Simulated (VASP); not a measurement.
Level of theory: vdW-DF-cx, VASP's PBE PAW potentials (set 64) (plane waves; VASP).

VASP input:

INCAR:
```
AGGAC  =  0.0
ALGO  =  Normal
EDIFF  =  1E-7
EDIFFG  =  -0.01
ENCUT  =  520
GGA  =  CX
IBRION  =  2
ISIF  =  4
ISMEAR  =  0
LASPH  =  T
LCHARG  =  F
LMAXMIX  =  4
LREAL  =  F
LUSE_VDW  =  T
LWAVE  =  F
NELM  =  100
NSW  =  30
PREC  =  Accurate
SIGMA  =  0.05
SYSTEM  =  ZnF2
```

### KPOINTS
```
Automatic mesh
0
Gamma
5 5 7
0 0 0
```

### POSCAR
```
ZnF2
1.0
  4.7780527533   0.0000000000   0.0000000000
  0.0000000000   4.7780527533   0.0000000000
  0.0000000000   0.0000000000   3.1852279931
Zn F
2 4
direct
  0.0000000000   0.0000000000   0.0000000000
  0.5000000000   0.5000000000   0.5000000000
  0.3031217467   0.3031217467   0.0000000000
  0.8031217467   0.1968782533   0.5000000000
  0.1968782533   0.8031217467   0.5000000000
  0.6968782533   0.6968782533   0.0000000000
```

POTCAR, in this order: Zn F (PBE.64 set). Program: vasp_std.

The resulting files:

### OSZICAR
```
       N       E                     dE             d eps       ncg     rms          rms(c)
DAV:   1     0.614770346015E+03    0.61477E+03   -0.27645E+04  1496   0.226E+03
DAV:   2     0.565565908211E+02   -0.55821E+03   -0.53418E+03  1658   0.536E+02
DAV:   3    -0.105570095944E+02   -0.67114E+02   -0.66685E+02  1726   0.196E+02
DAV:   4    -0.120463708658E+02   -0.14894E+01   -0.14881E+01  1698   0.317E+01
DAV:   5    -0.120603683361E+02   -0.13997E-01   -0.13996E-01  1726   0.300E+00    0.134E+01
DAV:   6    -0.943345046627E+01    0.26269E+01   -0.79112E+00  2406   0.482E+01    0.823E+00
DAV:   7    -0.955939155631E+01   -0.12594E+00   -0.22184E+00  1502   0.106E+01    0.519E+00
DAV:   8    -0.960119927021E+01   -0.41808E-01   -0.77989E-01  2353   0.185E+01    0.201E+00
DAV:   9    -0.952743482873E+01    0.73764E-01   -0.30952E-01  2655   0.172E+01    0.195E-01
DAV:  10    -0.953386157339E+01   -0.64267E-02   -0.57975E-02  1544   0.193E+00    0.268E-01
DAV:  11    -0.953312016048E+01    0.74141E-03   -0.30101E-03  2257   0.136E+00    0.107E-01
DAV:  12    -0.953325164414E+01   -0.13148E-03   -0.17241E-03  1614   0.338E-01    0.304E-02
DAV:  13    -0.953324263708E+01    0.90071E-05   -0.49867E-05  2131   0.157E-01    0.125E-02
DAV:  14    -0.953324185912E+01    0.77795E-06   -0.21284E-05  2256   0.922E-02    0.528E-03
DAV:  15    -0.953324209377E+01   -0.23465E-06   -0.47126E-06  1698   0.191E-02    0.397E-03
DAV:  16    -0.953324190766E+01    0.18611E-06   -0.16589E-06  1936   0.118E-02    0.134E-03
DAV:  17    -0.953324189954E+01    0.81227E-08   -0.90678E-08  1026   0.867E-03
   1 F= -.95332419E+01 E0= -.95332419E+01  d E =-.953324E+01
       N       E                     dE             d eps       ncg     rms          rms(c)
DAV:   1    -0.953420434210E+01   -0.96243E-03   -0.26613E-01  1488   0.395E+00    0.267E-01
DAV:   2    -0.953449240466E+01   -0.28806E-03   -0.10794E-02  1775   0.882E-01    0.152E-01
DAV:   3    -0.953411809854E+01    0.37431E-03   -0.25445E-04  2099   0.232E-01    0.489E-02
DAV:   4    -0.953409074346E+01    0.27355E-04   -0.13872E-04  2067   0.115E-01    0.984E-03
DAV:   5    -0.953409239689E+01   -0.16534E-05   -0.22397E-05  1614   0.448E-02    0.452E-03
DAV:   6    -0.953409251579E+01   -0.11890E-06   -0.11861E-06  1781   0.155E-02    0.201E-03
DAV:   7    -0.953409259121E+01   -0.75417E-07   -0.24756E-07  1337   0.129E-02
   2 F= -.95340926E+01 E0= -.95340926E+01  d E =-.850692E-03
       N       E                     dE             d eps       ncg     rms          rms(c)
DAV:   1    -0.953513896087E+01   -0.10464E-02   -0.74346E-01  1488   0.660E+00    0.447E-01
DAV:   2    -0.953593338145E+01   -0.79442E-03   -0.30108E-02  1782   0.148E+00    0.254E-01
DAV:   3    -0.953488752362E+01    0.10459E-02   -0.71436E-04  2083   0.395E-01    0.822E-02
DAV:   4    -0.953481082803E+01    0.76696E-04   -0.39234E-04  2015   0.194E-01    0.166E-02
DAV:   5    -0.953481561999E+01   -0.47920E-05   -0.64691E-05  1572   0.761E-02    0.816E-03
DAV:   6    -0.953481599535E+01   -0.37536E-06   -0.33140E-06  1819   0.259E-02    0.370E-03
DAV:   7    -0.953481624191E+01   -0.24656E-06   -0.85171E-07  1738   0.231E-02    0.135E-03
DAV:   8    -0.953481621844E+01    0.23472E-07   -0.22269E-07  1075   0.966E-03
   3 F= -.95348162E+01 E0= -.95348162E+01  d E =-.157432E-02
```

OUTCAR:
```
------------------------ aborting loop because EDIFF is reached ----------------------------------------
  FORCE on cell =-STRESS in cart. coord.  units (eV):
  Direction    XX          YY          ZZ          XY          YZ          ZX
  --------------------------------------------------------------------------------------
  Total       -1.2743202     -1.2743202     -1.3367280     -0.0000000      0.0000000      0.0000000
  in kB      -28.0767439    -28.0767439    -29.4517585     -0.0000000      0.0000000      0.0000000
  external PRESSURE =     -28.5350821 kB  Pullay stress =       0.0000000 kB
  volume of cell :       72.72
      direct lattice vectors                 reciprocal lattice vectors
     4.788058651  0.000000000  0.000000000     0.208852914  0.000000000  0.000000000
    -0.000000000  4.788058651  0.000000000     0.000000000  0.208852914  0.000000000
     0.000000000  0.000000000  3.171929173     0.000000000  0.000000000  0.315265551
 POSITION                                       TOTAL-FORCE (eV/Angst)
 -----------------------------------------------------------------------------------
     -0.00000      0.00000      0.00000        -0.000000      0.000000      0.000000
      2.39403      2.39403      1.58596        -0.000000      0.000000      0.000000
      1.45621      1.45621      0.00000         0.005285      0.005285      0.000000
      3.85024      0.93781      1.58596         0.005285     -0.005285      0.000000
      0.93781      3.85024      1.58596        -0.005285      0.005285      0.000000
      3.33184      3.33184      0.00000        -0.005285     -0.005285      0.000000
 -----------------------------------------------------------------------------------
    total drift:                                0.000000      0.000000      0.000000
  FREE ENERGIE OF THE ION-ELECTRON SYSTEM (eV)
  ---------------------------------------------------
  free  energy   TOTEN  =        -9.5348162184 eV

  energy  without entropy=       -9.5348162184  energy(sigma->0) =       -9.53481622

 reached required accuracy - stopping structural energy minimisation
```
(Selected blocks of OUTCAR.)

### CONTCAR
```
ZnF2
   1.00000000000000
     4.7880586514133068    0.0000000000000000    0.0000000000000000
    -0.0000000000000000    4.7880586514133068    0.0000000000000000
     0.0000000000000000    0.0000000000000000    3.1719291730024457
  Zn              F
     2     4
Direct
     0.0000000000000000    0.0000000000000000    0.0000000000000000
     0.5000000000000000    0.5000000000000000    0.5000000000000000
     0.3041346248052683    0.3041346248052683    0.0000000000000000
     0.8041346248052682    0.1958653751947318    0.5000000000000000
     0.1958653751947318    0.8041346248052682    0.5000000000000000
     0.6958653751947318    0.6958653751947318    0.0000000000000000
```

File OUTCAR:
```
 val. band max:       -1.7656761413   @ k =   0.0000   0.0000   0.0000

 cond. band min:       1.7154124215   @ k =   0.0000   0.0000   0.0000


 Fermi energy:        -1.5403963319

 k-point     1 :       0.0000    0.0000    0.0000
  band No.  band energies     occupation
      1     -23.0956      2.00000
      2     -22.3923      2.00000
      3     -22.3923      2.00000
      4     -22.3659      2.00000
      5      -7.5518      2.00000
      6      -6.7690      2.00000
      7      -6.0671      2.00000
      8      -6.0671      2.00000
      9      -5.9287      2.00000
     10      -4.7841      2.00000
     11      -4.7841      2.00000
     12      -4.7442      2.00000
     13      -4.6821      2.00000
     14      -4.6487      2.00000
     15      -4.6379      2.00000
     16      -4.6379      2.00000
     17      -4.5759      2.00000
     18      -4.2198      2.00000
     19      -3.5492      2.00000
     20      -3.2579      2.00000
     21      -3.0327      2.00000
     22      -3.0327      2.00000
     23      -2.6908      2.00000
     24      -2.0168      2.00000
     25      -2.0168      2.00000
     26      -1.7657      2.00000
     27       1.7154      0.00000
     28       7.2724      0.00000
     29       7.8982      0.00000
     30       7.8982      0.00000
     31      11.7540      0.00000

 k-point     2 :       0.2000    0.0000    0.0000
  band No.  band energies     occupation
      1     -23.0406      2.00000
      2     -22.5075      2.00000
      3     -22.3807      2.00000
      4     -22.3239      2.00000
      5      -7.3726      2.00000
      6      -6.7092      2.00000
      7      -6.0590      2.00000
      8      -6.0538      2.00000
      9      -5.8283      2.00000
     10      -5.2349      2.00000
     11      -5.2199      2.00000
     12      -4.8777      2.00000
     13      -4.7801      2.00000
     14      -4.7154      2.00000
     15      -4.4808      2.00000
     16      -4.3964      2.00000
     17      -4.3052      2.00000
...
```

The compound is ZnF2 in the rutile structure. This cell is one point of a volume scan, at 1.03 of the reference volume. Symmetry was kept, so distortions that lower it aren't found.
